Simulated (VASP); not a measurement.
# NiS2 (Fm-3m) in VASP: notebook

The runs below take NiS2 through single point, with r2SCAN.

Everything below comes from runs of VASP 6.6.1. Logs are shortened: lines on timing, memory, paths and dates and some standing lists are left out, and cuts for length are marked.

## 1. The cell of the first run

It takes space group Fm-3m (No. 225, cubic). Conventional cell: a = 5.679 Å, b = 5.679 Å, c = 5.679 Å, α = 90.00°, β = 90.00°, γ = 90.00°. Ni (site symmetry m-3m) has 8 S at 2.46 Å within 3.2 Å. S (site symmetry -43m) has 4 Ni at 2.46 Å and 6 S at 2.84 Å within 3.2 Å.

## 2. Single point, r2SCAN

Contents of POSCAR:

```
NiS2
1.0
    0.0000000000      2.8396653299      2.8396653299
    2.8396653299      0.0000000000      2.8396653299
    2.8396653299      2.8396653299      0.0000000000
Ni S
1 2
Direct
    0.0000000000      0.0000000000      0.0000000000
    0.2500000000      0.2500000000      0.2500000000
    0.7500000000      0.7500000000      0.7500000000
```

Contents of INCAR.step1:

```
ALGO = Normal ; EDIFF = 1E-4
ENCUT = 520 ; GGA = PE
ISMEAR = 0 ; LASPH = T
LCHARG = F ; LREAL = F
LWAVE = T ; NBANDS = 18
NELM = 100 ; PREC = Accurate
SIGMA = 0.001
```

Contents of INCAR.step2:

```
ALGO = Normal ; EDIFF = 1E-7
ENCUT = 520 ; ISIF = 2
ISMEAR = 0 ; ISTART = 1
LASPH = T ; LCHARG = F
LMIXTAU = T ; LREAL = F
LWAVE = F ; METAGGA = R2SCAN
NBANDS = 18 ; NELM = 100
PREC = Accurate ; SIGMA = 0.001
```

Contents of KPOINTS:

```
k-points
0
Gamma
  6 6 6
```

Potentials or basis: VASP PAW PBE potentials, release 64 (Ni, S).

Command:

```console
$ cat potpaw_PBE.64/Ni/POTCAR potpaw_PBE.64/S/POTCAR > POTCAR
$ cp INCAR.step1 INCAR
$ mpirun -np 1 vasp_std > vasp.out
$ cp INCAR.step2 INCAR
$ mpirun -np 1 vasp_std > vasp.out
```

OUTCAR:

```text
EDIFF = 1E-7
   ENCUT = 520
   ISIF = 2
   ISMEAR = 0
   ISTART = 1
   LASPH = T
   LREAL = F
   METAGGA = R2SCAN
   NELM = 100
   PREC = Accurate

 ion  position               nearest neighbor table
   1  0.000  0.000  0.000-   3 2.46   3 2.46   3 2.46   2 2.46   3 2.46   2 2.46   2 2.46   2 2.46

   2  0.250  0.250  0.250-   1 2.46   1 2.46   1 2.46   1 2.46
   3  0.750  0.750  0.750-   1 2.46   1 2.46   1 2.46   1 2.46

  LATTYP: Found a face centered cubic cell.
 ALAT       =     5.6793306598

  Lattice vectors:

 A1 = (   0.0000000000,   2.8396653299,   2.8396653299)
 A2 = (   2.8396653299,   0.0000000000,   2.8396653299)
 A3 = (   2.8396653299,   2.8396653299,   0.0000000000)

Analysis of symmetry for initial positions (statically):
=====================================================================
 Subroutine PRICEL returns:
 Original cell was already a primitive cell.

 Routine SETGRP: Setting up the symmetry group for a
 face centered cubic supercell.

 Subroutine GETGRP returns: Found 48 space group operations
 (whereof 48 operations were pure point group operations)
 out of a pool of 48 trial point group operations.

The static configuration has the point symmetry O_h .

Analysis of symmetry for dynamics (positions and initial velocities):
=====================================================================
 Subroutine PRICEL returns:
 Original cell was already a primitive cell.

 Routine SETGRP: Setting up the symmetry group for a
 face centered cubic supercell.

 Subroutine GETGRP returns: Found 48 space group operations
 (whereof 48 operations were pure point group operations)
 out of a pool of 48 trial point group operations.

The dynamic configuration has the point symmetry O_h .

 Subroutine INISYM returns: Found 48 space group operations
 (whereof 48 operations are pure point group operations),
 and found     1 'primitive' translations

----------------------------------------------------------------------------------------

                                     Primitive cell

  volume of cell :      45.7964

  direct lattice vectors                    reciprocal lattice vectors
     0.000000000  2.839665330  2.839665330    -0.176077087  0.176077087  0.176077087
     2.839665330  0.000000000  2.839665330     0.176077087 -0.176077087  0.176077087
     2.839665330  2.839665330  0.000000000     0.176077087  0.176077087 -0.176077087

  length of vectors
     4.015893222  4.015893222  4.015893222     0.304974461  0.304974461  0.304974461

  position of ions in fractional coordinates (direct lattice)
     0.000000000  0.000000000  0.000000000
     0.250000000  0.250000000  0.250000000
     0.750000000  0.750000000  0.750000000

  ion indices of the primitive-cell ions
   primitive index   ion index
                 1           1
                 2           2
                 3           3

----------------------------------------------------------------------------------------

 KPOINTS: k-points

Automatic generation of k-mesh.
 Grid dimensions read from file:
 generate k-points for:    6    6    6

 Generating k-lattice:

  Cartesian coordinates                     Fractional coordinates (reciprocal lattice)
    -0.029346181  0.029346181  0.029346181     0.166666667  0.000000000  0.000000000
     0.029346181 -0.029346181  0.029346181     0.000000000  0.166666667  0.000000000
     0.029346181  0.029346181 -0.029346181     0.000000000  0.000000000  0.166666667

  Length of vectors
     0.050829077  0.050829077  0.050829077

  Shift w.r.t. Gamma in fractional coordinates (k-lattice)
     0.000000000  0.000000000  0.000000000

 Subroutine IBZKPT returns following result:
 ===========================================

 Found     16 irreducible k-points:

 Following reciprocal coordinates:
            Coordinates               Weight
  0.000000  0.000000  0.000000      1.000000
  0.166667  0.000000  0.000000      8.000000
  0.333333  0.000000  0.000000      8.000000
  0.500000  0.000000  0.000000      4.000000
  0.166667  0.166667  0.000000      6.000000
  0.333333  0.166667  0.000000     24.000000
[... 8 lines left out ...]
 -0.333333  0.333333  0.166667     24.000000
 -0.333333  0.500000  0.166667     12.000000
   k-points           NKPTS =     16   k-points in BZ     NKDIM =     16   number of bands    NBANDS=     18
   number of dos      NEDOS =    301   number of ions     NIONS =      3
   total plane-waves  NPLWV =  27000
   dimension x,y,z NGX =    30 NGY =   30 NGZ =   30
   dimension x,y,z NGXF=    60 NGYF=   60 NGZF=   60
   ions per type =               1   2
   NGX,Y,Z   is equivalent  to a cutoff of  12.42, 12.42, 12.42 a.u.
   NGXF,Y,Z  is equivalent  to a cutoff of  24.84, 24.84, 24.84 a.u.
 SYSTEM =  unknown system
   PREC   = accura    normal or accurate (medium, high low for compatibility)
   ISTART =      1    job   : 0-new  1-cont  2-samecut
   ICHARG =      0    charge: 1-file 2-atom 10-const
   ISPIN  =      1    spin polarized calculation?
   LNONCOLLINEAR =      F non collinear calculations
   LSORBIT =      F    spin-orbit coupling
   LASPH  =      T    aspherical Exc in radial PAW
   ENCUT  =  520.0 eV  38.22 Ry    6.18 a.u.   7.47  7.47  7.47*2*pi/ulx,y,z
   NELM   =    100;   NELMIN=  2; NELMDL=  0     # of ELM steps
   EDIFF  = 0.1E-06   stopping-criterion for ELM
   LREAL  =      F    real-space projection
   EDIFFG = 0.1E-05   stopping-criterion for IOM
   NSW    =      0    number of steps for IOM
   IBRION =     -1    ionic relax: 0-MD 1-quasi-New 2-CG
   NFREE  =      0    steps in history (QN), initial steepest desc. (CG)
   ISIF   =      2    stress and relaxation
   ISYM   =      2    0-nonsym 1-usesym 2-fastsym
   POTIM  = 0.5000    time-step for ionic-motion
   TEBEG  =    0.0;   TEEND  =   0.0 temperature during run
   PSTRESS=    0.0 pullay stress
   NELECT =      22.0000    total number of electrons
   NUPDOWN=      -1.0000    fix difference up-down
   EMIN   =  10.00;   EMAX   =-10.00  energy-range for DOS
   EFERMI =   0.00;   METHOD = LEGACY
   ISMEAR =     0;   SIGMA  =   0.00  broadening in eV -4-tet -1-fermi 0-gaus
   EFERMI_NEDOS =   21; number of points for ismear=-14 and -15
   IALGO  =     38    algorithm
   IMIX   =      4    mixing-type and parameters
     AMIX     =   0.40;   BMIX     =  1.00
     AMIX_MAG =   1.60;   BMIX_MAG =  1.00
  volume/ion in A,a.u.               =      15.27       103.02
  Fermi-wavevector in a.u.,A,eV,Ry     =   1.282149  2.422911 22.366707  1.643907
  Thomas-Fermi vector in A             =   2.414478
   LORBIT       =      0    0 simple, 1 ext, 2 COOP (PROOUT), +10 PAW based schemes
   METAGGA = R2SCAN    functional components
   LHFCALC =     F    Hartree Fock is set to
   AEXX    =    0.0000 exact exchange contribution
   IVDW    =     0    specifies the selected vdW correction
   LEPSILON=     F    determine dielectric tensor
   LRPA    =     F    only Hartree local field effects (RPA)
 non-spin polarized calculation
 Gauss-broadening in eV      SIGMA  =   0.00
  energy-cutoff  :      520.00
  volume of cell :       45.80
 maximum number of plane-waves:      1258
 NGX is ok and might be reduce to    30
   NGX = 15   NGY = 15   NGZ = 15

 number of electron      21.9999997 magnetization

 Free energy of the ion-electron system (eV)
  ---------------------------------------------------
  ext. energy  EPLUGINS =         0.00000000
  ---------------------------------------------------
  free energy    TOTEN  =       -27.23272419 eV

  energy without entropy =      -27.23269185  energy(sigma->0) =      -27.23270802

 E-fermi :   7.6318     XC(G=0): -11.7736

 val. band max:        7.6053099588   @ k =   0.5000   0.0000   0.0000
 cond. band min:       7.6326185275   @ k =   0.3333   0.1667   0.0000
 fundamental gap:      0.0273085687
 Fermi energy:         7.6318051077

 k-point     1 :       0.0000    0.0000    0.0000
  band No.  band energies     occupation
      1      -9.4253      2.00000
      2      -3.5781      2.00000
      3       1.6737      2.00000
      4       1.6737      2.00000
      5       1.6737      2.00000
      6       5.1372      2.00000
[... 10 lines left out ...]
     17      13.7502      0.00000
     18      15.1860      0.00000

 k-point     2 :       0.1667    0.0000    0.0000
  band No.  band energies     occupation
      1      -9.1307      2.00000
      2      -4.2151      2.00000
      3       1.8231      2.00000
      4       1.8231      2.00000
      5       2.3117      2.00000
      6       4.8651      2.00000
[... 10 lines left out ...]
     17      15.0273      0.00000
     18      16.1371      0.00000

 k-point     3 :       0.3333    0.0000    0.0000
  band No.  band energies     occupation
      1      -8.2887      2.00000
      2      -5.5581      2.00000
      3       2.2317      2.00000
      4       2.2317      2.00000
      5       3.2474      2.00000
      6       4.1765      2.00000
[... 10 lines left out ...]
     17      16.7901      0.00000
     18      18.4930      0.00000

 k-point     4 :       0.5000    0.0000    0.0000
  band No.  band energies     occupation
      1      -7.1233      2.00000
      2      -6.9221      2.00000
      3       2.5838      2.00000
      4       2.5838      2.00000
      5       3.0877      2.00000
      6       3.7585      2.00000
[... 207 lines left out ...]
      4       1.0552      2.00000
      5       2.4759      2.00000
      6       4.1021      2.00000
[... 10 lines left out ...]
     17      16.8494      0.00000
     18      18.0133      0.00000

 k-point    15 :      -0.3333    0.3333    0.1667
  band No.  band energies     occupation
      1      -6.7793      2.00000
      2      -6.7201      2.00000
      3       0.2896      2.00000
      4       0.6678      2.00000
      5       3.1675      2.00000
      6       3.4883      2.00000
[... 10 lines left out ...]
     17      18.0206      0.00000
     18      18.2155      0.00000

 k-point    16 :      -0.3333    0.5000    0.1667
  band No.  band energies     occupation
      1      -7.0221      2.00000
      2      -6.2060      2.00000
      3      -0.4905      2.00000
      4       0.6241      2.00000
      5       2.4287      2.00000
      6       4.1525      2.00000
[... 10 lines left out ...]
     17      18.0557      0.00000
     18      19.3580      0.00000

------------------------ aborting loop because EDIFF is reached ----------------------------------------

  FORCE on cell =-STRESS in cart. coord.  units (eV):
  Direction    XX          YY          ZZ          XY          YZ          ZX
  --------------------------------------------------------------------------------------
  -------------------------------------------------------------------------------------
  Total       -0.0798115     -0.0798115     -0.0798115      0.0000000      0.0000000      0.0000000
  in kB       -2.7921882     -2.7921882     -2.7921882      0.0000000      0.0000000      0.0000000
  external PRESSURE =      -2.7921882 kB  Pullay stress =       0.0000000 kB

 VOLUME and BASIS-vectors are now :
 -----------------------------------------------------------------------------
  energy-cutoff  :      520.00
  volume of cell :       45.80
      direct lattice vectors                 reciprocal lattice vectors
     0.000000000  2.839665330  2.839665330    -0.176077087  0.176077087  0.176077087
     2.839665330  0.000000000  2.839665330     0.176077087 -0.176077087  0.176077087
     2.839665330  2.839665330  0.000000000     0.176077087  0.176077087 -0.176077087

 POSITION                                       TOTAL-FORCE (eV/Angst)
 -----------------------------------------------------------------------------------
      0.00000      0.00000      0.00000         0.000000      0.000000      0.000000
      1.41983      1.41983      1.41983         0.000000      0.000000      0.000000
      4.25950      4.25950      4.25950        -0.000000     -0.000000     -0.000000
 -----------------------------------------------------------------------------------
    total drift:                                0.000000     -0.000000     -0.000000

  FREE ENERGIE OF THE ION-ELECTRON SYSTEM (eV)
  ---------------------------------------------------
  free  energy   TOTEN  =       -27.2327241943 eV

  energy  without entropy=      -27.2326918475  energy(sigma->0) =      -27.23270802
```

It took 70 s on 1 thread of AMD EPYC 7R13 (Zen 3), shared host; peak memory 0.14 GiB.

What came out:

```yaml
Free_energy: -27.2327 eV
Pressure: -0.3 GPa
Band_gap_on_the_k_mesh: zero (bands 11 and 12 overlap by 1.61 eV)
```

Caveat: the structure was generated, so it needn't be the stable form of NiS2; the PAW data sets were made with another functional, which shifts forces and pressure a little; the run has no spin polarisation.

## 3. Single point, r2SCAN

POSCAR is that of step 2.

Contents of INCAR.step1:

```
ALGO = Normal
EDIFF = 1E-4
ENCUT = 520
GGA = PE
ISMEAR = -1
LASPH = True
LCHARG = False
LREAL = False
LWAVE = True
NBANDS = 18
NELM = 100
PREC = Accurate
SIGMA = 0.001
```

Contents of INCAR.step2:

```
ALGO = Normal
EDIFF = 1E-6
ENCUT = 520
ISIF = 2
ISMEAR = -1
ISTART = 1
LASPH = True
LCHARG = True
LELF = True
LMIXTAU = True
LREAL = False
LVHAR = True
LWAVE = False
METAGGA = R2SCAN
NBANDS = 18
NELM = 100
PREC = Accurate
SIGMA = 0.001
```

KPOINTS is that of step 2.

Potentials or basis: VASP PAW PBE potentials, release 64 (Ni, S).

Command:

```console
$ cat potpaw_PBE.64/Ni/POTCAR potpaw_PBE.64/S/POTCAR > POTCAR
$ cp INCAR.step1 INCAR
$ mpirun -np 1 vasp_std > vasp.out
$ cp INCAR.step2 INCAR
$ mpirun -np 1 vasp_std > vasp.out
```

OUTCAR:

```text
EDIFF = 1E-6
   ENCUT = 520
   ISIF = 2
   ISMEAR = -1
   ISTART = 1
   LASPH = True
   LREAL = False
   METAGGA = R2SCAN
   NELM = 100
   PREC = Accurate

 ion  position               nearest neighbor table
   1  0.000  0.000  0.000-   3 2.46   3 2.46   3 2.46   2 2.46   3 2.46   2 2.46   2 2.46   2 2.46

   2  0.250  0.250  0.250-   1 2.46   1 2.46   1 2.46   1 2.46
   3  0.750  0.750  0.750-   1 2.46   1 2.46   1 2.46   1 2.46

  LATTYP: Found a face centered cubic cell.
 ALAT       =     5.6793306598

  Lattice vectors:

 A1 = (   0.0000000000,   2.8396653299,   2.8396653299)
 A2 = (   2.8396653299,   0.0000000000,   2.8396653299)
 A3 = (   2.8396653299,   2.8396653299,   0.0000000000)

Analysis of symmetry for initial positions (statically):
=====================================================================
 Subroutine PRICEL returns:
 Original cell was already a primitive cell.

 Routine SETGRP: Setting up the symmetry group for a
 face centered cubic supercell.

 Subroutine GETGRP returns: Found 48 space group operations
 (whereof 48 operations were pure point group operations)
[... 154 lines left out ...]

  energy without entropy =      -27.23269165  energy(sigma->0) =      -27.23273351

 E-fermi :   7.6307     XC(G=0): -11.7736

 val. band max:        7.6052945235   @ k =   0.5000   0.0000   0.0000
 cond. band min:       7.6326129128   @ k =   0.3333   0.1667   0.0000
 fundamental gap:      0.0273183892
 Fermi energy:         7.6306670026

 k-point     1 :       0.0000    0.0000    0.0000
  band No.  band energies     occupation
      1      -9.4253      2.00000
      2      -3.5781      2.00000
      3       1.6737      2.00000
      4       1.6737      2.00000
      5       1.6737      2.00000
      6       5.1372      2.00000
[... 313 lines left out ...]
      5       2.4287      2.00000
      6       4.1525      2.00000
[... 10 lines left out ...]
     17      18.0557      0.00000
     18      19.3580      0.00000

------------------------ aborting loop because EDIFF is reached ----------------------------------------

  FORCE on cell =-STRESS in cart. coord.  units (eV):
  Direction    XX          YY          ZZ          XY          YZ          ZX
  --------------------------------------------------------------------------------------
  -------------------------------------------------------------------------------------
  Total       -0.0786672     -0.0786672     -0.0786672      0.0000000      0.0000000     -0.0000000
  in kB       -2.7521558     -2.7521558     -2.7521558      0.0000000      0.0000000     -0.0000000
  external PRESSURE =      -2.7521558 kB  Pullay stress =       0.0000000 kB

 VOLUME and BASIS-vectors are now :
 -----------------------------------------------------------------------------
  energy-cutoff  :      520.00
  volume of cell :       45.80
      direct lattice vectors                 reciprocal lattice vectors
     0.000000000  2.839665330  2.839665330    -0.176077087  0.176077087  0.176077087
     2.839665330  0.000000000  2.839665330     0.176077087 -0.176077087  0.176077087
     2.839665330  2.839665330  0.000000000     0.176077087  0.176077087 -0.176077087

 POSITION                                       TOTAL-FORCE (eV/Angst)
 -----------------------------------------------------------------------------------
      0.00000      0.00000      0.00000        -0.000000     -0.000000     -0.000000
      1.41983      1.41983      1.41983         0.000000      0.000000      0.000000
      4.25950      4.25950      4.25950        -0.000000     -0.000000     -0.000000
 -----------------------------------------------------------------------------------
    total drift:                                0.000000     -0.000000     -0.000000

  FREE ENERGIE OF THE ION-ELECTRON SYSTEM (eV)
  ---------------------------------------------------
  free  energy   TOTEN  =       -27.2327753750 eV

  energy  without entropy=      -27.2326916483  energy(sigma->0) =      -27.23273351
```

Run time: 64 s. Hardware: 1 thread of AMD EPYC 7R13 (Zen 3), shared host; peak memory 0.14 GiB.

Results:

| Property | Result |
| --- | --- |
| Free energy | -27.2328 eV |
| Pressure | -0.3 GPa |
| Band gap on the k mesh | zero (bands 11 and 12 overlap by 1.61 eV) |

Caveat: the structure was generated, so it needn't be the stable form of NiS2; the PAW data sets were made with another functional, which shifts forces and pressure a little; the run has no spin polarisation.

## 4. Single point, r2SCAN

POSCAR is that of step 3.

Contents of INCAR.step1:

```
  PREC = Accurate
  ENCUT = 520
  ISMEAR = 0
  SIGMA = 0.05
  LREAL = False
  LASPH = True
  NELM = 80
  NBANDS = 18
  GGA = PE
  ALGO = Normal
  EDIFF = 1E-4
  LWAVE = True
  LCHARG = False
```

Contents of INCAR.step2:

```
  PREC = Accurate
  ENCUT = 520
  EDIFF = 1E-6
  ISMEAR = 0
  SIGMA = 0.05
  LREAL = False
  LASPH = True
  NELM = 80
  ALGO = Normal
  ISIF = 2
  LWAVE = False
  LCHARG = False
  METAGGA = R2SCAN
  LMIXTAU = True
  NBANDS = 18
  ISTART = 1
```

Contents of KPOINTS:

```
Automatic mesh
0
Gamma
  6 6 6
```

Command:

```console
$ cat potpaw_PBE.64/Ni/POTCAR potpaw_PBE.64/S/POTCAR > POTCAR
$ cp INCAR.step1 INCAR
$ mpirun -np 1 vasp_std > vasp.out
$ cp INCAR.step2 INCAR
$ mpirun -np 1 vasp_std > vasp.out
```

Wall time 61 s (1 thread of AMD EPYC 7R13 (Zen 3), shared host); peak memory 0.14 GiB.

It converged, with:

```yaml
Free_energy: -27.2368 eV
Pressure: -0.2 GPa
Band_gap_on_the_k_mesh: zero (bands 11 and 12 overlap by 1.62 eV)
```

Levels at points of the mesh, in eV from the Fermi level:
| k point | band 8 | band 9 | band 10 | band 11 | band 12 | band 13 | band 14 | band 15 |
| --- | --- | --- | --- | --- | --- | --- | --- | --- |
| (0.00, 0.00, 0.00) | -0.78 | -0.78 | -0.78 | -0.14 | -0.14 | -0.14 | 4.06 | 4.06 |
| (0.50, 0.00, 0.00) | -3.28 | -2.35 | -2.35 | -1.33 | -0.02 | -0.02 | 7.20 | 8.03 |
| (0.50, 0.50, 0.00) | -2.43 | -2.22 | -1.50 | 1.48 | 1.64 | 1.64 | 2.43 | 8.39 |

Caveat: the structure was generated, so it needn't be the stable form of NiS2; the PAW data sets were made with another functional, which shifts forces and pressure a little; the run has no spin polarisation. Spin polarisation is off, so any magnetic state and its effect on volume and gap are missing.

[end of part 1 of 2]

The gap in the log of VASP goes by the Fermi energy; the results here count the filled bands.